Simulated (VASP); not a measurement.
These are revPBE GGA, VASP's PBE PAW potentials (set 64) (plane waves; VASP) values and carry that method's errors.

The input files of a VASP run:

**POSCAR**
```
TiSe2
1
    1.7893712478    -3.0992819876    -0.0000000000
    1.7893712478     3.0992819876     0.0000000000
    0.0000000000     0.0000000000     8.0385751051
Ti Se
1 2
Direct
  0.0000000000   0.0000000000   0.0000000000
  0.3333330000   0.6666670000   0.1928253396
  0.6666670000   0.3333330000   0.8071746604
```

### KPOINTS
```
Automatic mesh
0
Gamma
9 9 4
0 0 0
```

**INCAR**
```
! general
SYSTEM  = TiSe2
PREC    = Accurate
ENCUT   = 520
LREAL   = .FALSE.
LASPH   = .TRUE.

! electronic loop
EDIFF   = 1E-6
NELM    = 100
ALGO    = Normal
LMAXMIX = 4

! smearing
ISMEAR  = 1
SIGMA   = 0.1

! functional
GGA     = RE

! ions
IBRION  = 2
NSW     = 60
ISIF    = 3
EDIFFG  = -0.02

! output
LWAVE   = .FALSE.
LCHARG  = .FALSE.
```

POTCAR, in this order: Ti_sv Se (PBE.64 set). Program: vasp_std.

Output of the run:

**OSZICAR**
```
       N       E                     dE             d eps       ncg     rms          rms(c)
DAV:   1     0.199013335900E+03    0.19901E+03   -0.11328E+04  1384   0.138E+03
DAV:   2     0.930582110907E+00   -0.19808E+03   -0.19586E+03  1552   0.341E+02
DAV:   3    -0.200142147414E+02   -0.20945E+02   -0.20084E+02  2248   0.104E+02
DAV:   4    -0.206415232755E+02   -0.62731E+00   -0.62710E+00  1760   0.186E+01
DAV:   5    -0.206767741595E+02   -0.35251E-01   -0.35249E-01  2200   0.324E+00    0.123E+01
DAV:   6    -0.190902916450E+02    0.15865E+01   -0.49147E+01  1904   0.493E+01    0.127E+01
DAV:   7    -0.177702314512E+02    0.13201E+01   -0.36068E+01  1960   0.379E+01    0.525E+00
DAV:   8    -0.174194542998E+02    0.35078E+00   -0.54912E+00  1688   0.169E+01    0.237E+00
DAV:   9    -0.173546961406E+02    0.64758E-01   -0.43520E-01  1672   0.496E+00    0.741E-01
DAV:  10    -0.173529217513E+02    0.17744E-02   -0.63658E-02  1904   0.169E+00    0.217E-01
DAV:  11    -0.173541440693E+02   -0.12223E-02   -0.19098E-02  1808   0.951E-01    0.241E-01
DAV:  12    -0.173531266915E+02    0.10174E-02   -0.48873E-03  1832   0.467E-01    0.700E-02
DAV:  13    -0.173530883384E+02    0.38353E-04   -0.52790E-04  1824   0.136E-01    0.222E-02
DAV:  14    -0.173530929067E+02   -0.45683E-05   -0.19140E-04  1944   0.831E-02    0.137E-02
DAV:  15    -0.173530935900E+02   -0.68325E-06   -0.91647E-06  1424   0.278E-02
   1 F= -.17353094E+02 E0= -.17352762E+02  d E =-.173531E+02
       N       E                     dE             d eps       ncg     rms          rms(c)
DAV:   1    -0.173569818223E+02   -0.38889E-02   -0.94944E-02  1616   0.371E+00    0.551E-01
DAV:   2    -0.173559191083E+02    0.10627E-02   -0.63698E-02  1688   0.214E+00    0.329E-01
DAV:   3    -0.173533598809E+02    0.25592E-02   -0.30965E-02  1888   0.112E+00    0.151E-01
DAV:   4    -0.173530261537E+02    0.33373E-03   -0.27944E-03  1584   0.465E-01    0.314E-02
DAV:   5    -0.173530695485E+02   -0.43395E-04   -0.16921E-04  1792   0.930E-02    0.247E-02
DAV:   6    -0.173530958824E+02   -0.26334E-04   -0.51977E-05  2352   0.351E-02    0.163E-02
DAV:   7    -0.173531066061E+02   -0.10724E-04   -0.13474E-05  1568   0.272E-02    0.483E-03
DAV:   8    -0.173531062624E+02    0.34370E-06   -0.54200E-06  1656   0.137E-02
   2 F= -.17353106E+02 E0= -.17352774E+02  d E =-.126724E-04
       N       E                     dE             d eps       ncg     rms          rms(c)
DAV:   1    -0.173541750981E+02   -0.10685E-02   -0.23815E-02  1616   0.186E+00    0.277E-01
DAV:   2    -0.173539415540E+02    0.23354E-03   -0.16568E-02  1680   0.108E+00    0.166E-01
DAV:   3    -0.173532679082E+02    0.67365E-03   -0.76908E-03  1896   0.562E-01    0.728E-02
DAV:   4    -0.173531901187E+02    0.77789E-04   -0.64715E-04  1576   0.224E-01    0.153E-02
DAV:   5    -0.173531983880E+02   -0.82693E-05   -0.41745E-05  1816   0.454E-02    0.123E-02
DAV:   6    -0.173532028247E+02   -0.44367E-05   -0.12872E-05  1984   0.178E-02    0.806E-03
DAV:   7    -0.173532033509E+02   -0.52622E-06   -0.47413E-06  1584   0.150E-02
   3 F= -.17353203E+02 E0= -.17352872E+02  d E =-.109761E-03
```

**OUTCAR**
```
------------------------ aborting loop because EDIFF is reached ----------------------------------------
  FORCE on cell =-STRESS in cart. coord.  units (eV):
  Direction    XX          YY          ZZ          XY          YZ          ZX
  --------------------------------------------------------------------------------------
  Total       -0.0092767     -0.0092767      0.0440100      0.0000000     -0.0000000     -0.0000000
  in kB       -0.1670461     -0.1670461      0.7924943      0.0000000     -0.0000000     -0.0000000
  external PRESSURE =       0.1528007 kB  Pullay stress =       0.0000000 kB
  volume of cell :       88.97
      direct lattice vectors                 reciprocal lattice vectors
     1.787913004 -3.096756234  0.000000000     0.279655665 -0.161459270 -0.000000000
     1.787913004  3.096756234 -0.000000000     0.279655665  0.161459270 -0.000000000
     0.000000000  0.000000000  8.034942297     0.000000000  0.000000000  0.124456401
  FREE ENERGIE OF THE ION-ELECTRON SYSTEM (eV)
  ---------------------------------------------------
  free  energy   TOTEN  =       -17.3532033509 eV

  energy  without entropy=      -17.3522081558  energy(sigma->0) =      -17.35287162

 reached required accuracy - stopping structural energy minimisation
```
(Selected blocks of OUTCAR.)

File CONTCAR:
```
TiSe2
   1.00000000000000
     1.7879130036185025   -3.0967562344098019    0.0000000000000000
     1.7879130036185025    3.0967562344098019   -0.0000000000000000
     0.0000000000000000    0.0000000000000000    8.0349422970532327
  Ti              Se
     1     2
Direct
     0.0000000000000000    0.0000000000000000    0.0000000000000000
     0.3333330000000032    0.6666669999999968    0.1927345019950886
     0.6666669999999968    0.3333330000000032    0.8072654980049113
```

**OUTCAR**
```
 val. band max:        1.8480242239   @ k =  -0.0000   0.1111   0.2500

 cond. band min:       2.1239850642   @ k =   0.4444   0.0000   0.5000


 Fermi energy:         2.1208583817

 k-point     1 :       0.0000    0.0000    0.0000
  band No.  band energies     occupation
      1     -55.7364      2.00000
      2     -31.8954      2.00000
      3     -31.8863      2.00000
      4     -31.8863      2.00000
      5     -11.3810      2.00000
      6     -10.4761      2.00000
      7      -2.3022      2.00000
      8      -0.0793      2.00000
      9      -0.0793      2.00000
     10       0.9751      2.00000
     11       2.5026     -0.00000
     12       2.5026     -0.00000
     13       2.5464     -0.00000
     14       2.5464     -0.00000
     15       2.8771     -0.00000
     16       5.4652      0.00000

 k-point     2 :       0.1111   -0.0000    0.0000
  band No.  band energies     occupation
      1     -55.7357      2.00000
      2     -31.8951      2.00000
      3     -31.8935      2.00000
      4     -31.8883      2.00000
      5     -11.2600      2.00000
      6     -10.4217      2.00000
      7      -2.1497      2.00000
      8      -0.5076      2.00000
      9      -0.0478      2.00000
     10       1.2437      2.00000
     11       1.3329      2.00000
     12       1.8475      2.00077
     13       2.6499     -0.00000
     14       3.1325     -0.00000
     15       3.2288     -0.00000
     16       4.9471      0.00000

 k-point     3 :       0.2222    0.0000    0.0000
  band No.  band energies     occupation
      1     -55.7339      2.00000
      2     -31.9171      2.00000
      3     -31.8933      2.00000
      4     -31.8889      2.00000
      5     -10.9286      2.00000
      6     -10.2789      2.00000
      7      -1.7479      2.00000
      8      -1.1602      2.00000
      9      -0.2026      2.00000
     10      -0.0051      2.00000
     11       1.2657      2.00000
     12       1.3108      2.00000
     13       2.4684     -0.00001
...
```

Without a dispersion term in the relaxation, distances and binding between the weakly bound layers, chains or molecules are unreliable, and so is what depends on them.

The compound is TiSe2 in the 1T layered structure. This run relaxes it. Symmetry was kept, so distortions that lower it aren't found. The start is the result of an earlier pass.
